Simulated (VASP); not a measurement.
OSZICAR of a VASP run on SeSi63:

OSZICAR:
```
       N       E                     dE             d eps       ncg     rms          rms(c)
DAV:   1     0.121184408743E+04    0.12118E+04   -0.97969E+04   326   0.114E+03
DAV:   2    -0.180391064709E+03   -0.13922E+04   -0.13332E+04   436   0.205E+02
DAV:   3    -0.326634268316E+03   -0.14624E+03   -0.14099E+03   396   0.605E+01
DAV:   4    -0.331716027965E+03   -0.50818E+01   -0.50383E+01   388   0.134E+01
DAV:   5    -0.331875680141E+03   -0.15965E+00   -0.15903E+00   388   0.240E+00    0.280E+01
RMM:   6    -0.326454527783E+03    0.54212E+01   -0.46142E+00   328   0.292E+00    0.173E+01
RMM:   7    -0.324690066992E+03    0.17645E+01   -0.93745E+00   341   0.428E+00    0.246E+00
RMM:   8    -0.324611457379E+03    0.78610E-01   -0.14440E+00   328   0.194E+00    0.132E+00
RMM:   9    -0.324610886948E+03    0.57043E-03   -0.29400E-01   332   0.912E-01    0.574E-01
RMM:  10    -0.324615831917E+03   -0.49450E-02   -0.57094E-02   340   0.476E-01    0.483E-01
RMM:  11    -0.324616022144E+03   -0.19023E-03   -0.27353E-02   331   0.280E-01    0.231E-01
RMM:  12    -0.324616822866E+03   -0.80072E-03   -0.36719E-03   329   0.140E-01    0.664E-02
RMM:  13    -0.324616988974E+03   -0.16611E-03   -0.14308E-03   351   0.714E-02    0.486E-02
RMM:  14    -0.324617017352E+03   -0.28378E-04   -0.33165E-04   346   0.335E-02    0.171E-02
RMM:  15    -0.324616992913E+03    0.24439E-04   -0.81509E-05   292   0.176E-02    0.949E-03
RMM:  16    -0.324616995008E+03   -0.20957E-05   -0.20025E-05   208   0.896E-03
   1 F= -.32461700E+03 E0= -.32457480E+03  d E =-.324617E+03
       N       E                     dE             d eps       ncg     rms          rms(c)
DAV:   1    -0.325317855468E+03   -0.70086E+00   -0.13596E+01   356   0.629E+00    0.233E+00
RMM:   2    -0.325402077800E+03   -0.84222E-01   -0.11753E+00   326   0.191E+00    0.124E+00
RMM:   3    -0.325414577310E+03   -0.12500E-01   -0.17089E-01   339   0.819E-01    0.741E-01
RMM:   4    -0.325414210071E+03    0.36724E-03   -0.26248E-02   331   0.350E-01    0.171E-01
RMM:   5    -0.325414802856E+03   -0.59278E-03   -0.62854E-03   372   0.156E-01    0.145E-01
RMM:   6    -0.325414913799E+03   -0.11094E-03   -0.98950E-04   344   0.638E-02    0.262E-02
RMM:   7    -0.325414933014E+03   -0.19215E-04   -0.25092E-04   314   0.316E-02    0.215E-02
RMM:   8    -0.325414939291E+03   -0.62770E-05   -0.65214E-05   243   0.157E-02
   2 F= -.32541494E+03 E0= -.32537717E+03  d E =-.797944E+00
       N       E                     dE             d eps       ncg     rms          rms(c)
DAV:   1    -0.325508399517E+03   -0.93467E-01   -0.52388E+00   356   0.391E+00    0.135E+00
RMM:   2    -0.325535514597E+03   -0.27115E-01   -0.41020E-01   326   0.116E+00    0.723E-01
RMM:   3    -0.325540708603E+03   -0.51940E-02   -0.63942E-02   339   0.505E-01    0.426E-01
RMM:   4    -0.325540589643E+03    0.11896E-03   -0.98399E-03   327   0.217E-01    0.768E-02
RMM:   5    -0.325540733971E+03   -0.14433E-03   -0.22564E-03   363   0.972E-02    0.664E-02
RMM:   6    -0.325540770730E+03   -0.36760E-04   -0.51056E-04   336   0.420E-02    0.247E-02
RMM:   7    -0.325540775832E+03   -0.51012E-05   -0.10522E-04   283   0.210E-02    0.113E-02
RMM:   8    -0.325540777468E+03   -0.16362E-05   -0.28219E-05   216   0.105E-02
   3 F= -.32554078E+03 E0= -.32550441E+03  d E =-.923782E+00
       N       E                     dE             d eps       ncg     rms          rms(c)
DAV:   1    -0.325623320320E+03   -0.82544E-01   -0.21870E+00   340   0.275E+00    0.773E-01
RMM:   2    -0.325633628710E+03   -0.10308E-01   -0.13533E-01   326   0.785E-01    0.333E-01
RMM:   3    -0.325634961481E+03   -0.13328E-02   -0.23416E-02   332   0.353E-01    0.170E-01
RMM:   4    -0.325635158896E+03   -0.19742E-03   -0.40509E-03   346   0.153E-01    0.690E-02
RMM:   5    -0.325635212522E+03   -0.53626E-04   -0.70425E-04   352   0.624E-02    0.274E-02
RMM:   6    -0.325635227624E+03   -0.15102E-04   -0.16092E-04   326   0.284E-02    0.831E-03
RMM:   7    -0.325635230189E+03   -0.25652E-05   -0.33095E-05   222   0.126E-02
   4 F= -.32563523E+03 E0= -.32559961E+03  d E =-.944527E-01
       N       E                     dE             d eps       ncg     rms          rms(c)
DAV:   1    -0.325640808409E+03   -0.55808E-02   -0.30252E-01   372   0.102E+00    0.286E-01
RMM:   2    -0.325642257769E+03   -0.14494E-02   -0.18775E-02   326   0.292E-01    0.123E-01
RMM:   3    -0.325642451765E+03   -0.19400E-03   -0.33015E-03   333   0.132E-01    0.628E-02
RMM:   4    -0.325642478853E+03   -0.27088E-04   -0.56280E-04   344   0.570E-02    0.244E-02
RMM:   5    -0.325642487007E+03   -0.81541E-05   -0.10299E-04   320   0.241E-02    0.100E-02
RMM:   6    -0.325642489100E+03   -0.20927E-05   -0.22921E-05   213   0.110E-02
   5 F= -.32564249E+03 E0= -.32560714E+03  d E =-.101712E+00
       N       E                     dE             d eps       ncg     rms          rms(c)
DAV:   1    -0.325661130898E+03   -0.18644E-01   -0.58583E-01   332   0.143E+00    0.395E-01
RMM:   2    -0.325663822504E+03   -0.26916E-02   -0.34790E-02   326   0.409E-01    0.158E-01
RMM:   3    -0.325664208318E+03   -0.38581E-03   -0.57756E-03   330   0.182E-01    0.820E-02
RMM:   4    -0.325664260038E+03   -0.51721E-04   -0.97112E-04   336   0.785E-02    0.314E-02
RMM:   5    -0.325664280787E+03   -0.20749E-04   -0.23042E-04   365   0.347E-02    0.154E-02
RMM:   6    -0.325664284016E+03   -0.32283E-05   -0.33591E-05   237   0.138E-02
   6 F= -.32566428E+03 E0= -.32562954E+03  d E =-.217949E-01
       N       E                     dE             d eps       ncg     rms          rms(c)
DAV:   1    -0.325666207026E+03   -0.19262E-02   -0.13809E-01   364   0.696E-01    0.192E-01
RMM:   2    -0.325666847894E+03   -0.64087E-03   -0.82276E-03   326   0.199E-01    0.765E-02
RMM:   3    -0.325666941160E+03   -0.93266E-04   -0.13691E-03   330   0.889E-02    0.397E-02
RMM:   4    -0.325666954328E+03   -0.13168E-04   -0.23393E-04   336   0.383E-02    0.151E-02
RMM:   5    -0.325666958991E+03   -0.46633E-05   -0.50881E-05   263   0.170E-02
   7 F= -.32566696E+03 E0= -.32563252E+03  d E =-.244699E-01
       N       E                     dE             d eps       ncg     rms          rms(c)
DAV:   1    -0.325670532698E+03   -0.35784E-02   -0.13157E-01   332   0.684E-01    0.195E-01
RMM:   2    -0.325671116008E+03   -0.58331E-03   -0.82741E-03   326   0.196E-01    0.753E-02
RMM:   3    -0.325671207101E+03   -0.91094E-04   -0.14191E-03   332   0.884E-02    0.397E-02
RMM:   4    -0.325671219404E+03   -0.12302E-04   -0.24108E-04   337   0.387E-02    0.161E-02
RMM:   5    -0.325671224218E+03   -0.48147E-05   -0.52570E-05   268   0.170E-02
   8 F= -.32567122E+03 E0= -.32563769E+03  d E =-.426523E-02
       N       E                     dE             d eps       ncg     rms          rms(c)
DAV:   1    -0.325671390407E+03   -0.17100E-03   -0.82384E-03   372   0.171E-01    0.493E-02
RMM:   2    -0.325671429748E+03   -0.39341E-04   -0.53560E-04   326   0.503E-02    0.193E-02
RMM:   3    -0.325671436329E+03   -0.65815E-05   -0.93973E-05   332   0.229E-02    0.105E-02
RMM:   4    -0.325671437426E+03   -0.10964E-05   -0.15885E-05   195   0.101E-02
   9 F= -.32567144E+03 E0= -.32563814E+03  d E =-.447843E-02
       N       E                     dE             d eps       ncg     rms          rms(c)
DAV:   1    -0.325672416063E+03   -0.97973E-03   -0.37226E-02   348   0.361E-01    0.104E-01
RMM:   2    -0.325672498757E+03   -0.82695E-04   -0.23492E-03   326   0.101E-01    0.359E-02
RMM:   3    -0.325672525142E+03   -0.26384E-04   -0.37821E-04   333   0.453E-02    0.197E-02
RMM:   4    -0.325672529471E+03   -0.43294E-05   -0.59370E-05   301   0.198E-02
  10 F= -.32567253E+03 E0= -.32564021E+03  d E =-.109205E-02
```

### Question
Which electronic solver shows in the log?

### Answer
It is blocked Davidson (ALGO = Normal, or the opening steps of other solvers) and then RMM-DIIS (ALGO = Fast or VeryFast). The INCAR had ALGO = Fast.

### Question
Can the final energy be trusted as converged?

### Answer
The run converged. It stopped with EDIFF = 1E-5, NELM = 100, NSW = 60 and EDIFFG = -0.03 after 10 ionic steps (PBE GGA, plane waves, VASP's PBE PAW potentials (set 64)). The cell is charged, with a uniform compensating background. The supercell is sampled at Γ alone, which is coarse: total energies, pressure and levels can be off, energies of defects by several tenths of an eV.

The cell is a supercell with a defect, built from Si (diamond): Se_Si, charge -2. Se on a Si site is a double donor, so the two extra electrons don't sit in a level of the defect: they partly fill several levels at the bottom of the conduction band. The energy is thus not that of a bound -2 state. The run is not spin-polarised, so no state with unpaired spins was tried.
